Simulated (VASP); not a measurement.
```
Ni
1.0
    0.00000     1.75540     1.79800
    1.79514     0.00000     1.79800
    1.79514     1.75540     0.00000
Ni
1
Direct
  0.00000   0.00000   0.00000
```
Starting moments (μB, in the order of the record's atoms Ni): 0.8.

Method: PBE GGA, VASP's PBE PAW potentials (set 64) (plane waves; VASP). Settings: 400 eV cut-off, 16×16×16 Γ-centred mesh, first-order Methfessel-Paxton smearing of 0.10 eV, potentials Ni.

Give the stress tensor in GPa (positive for a compressed cell).

```
-8.66   0.00   0.00
 0.00  -6.55   0.00
 0.00   0.00  -8.86
```
The pressure is its mean diagonal, -8.02 GPa.

The compound is Ni in the fcc structure. The cell was not relaxed at this level, and the lattice is strained from cubic to orthorhombic.
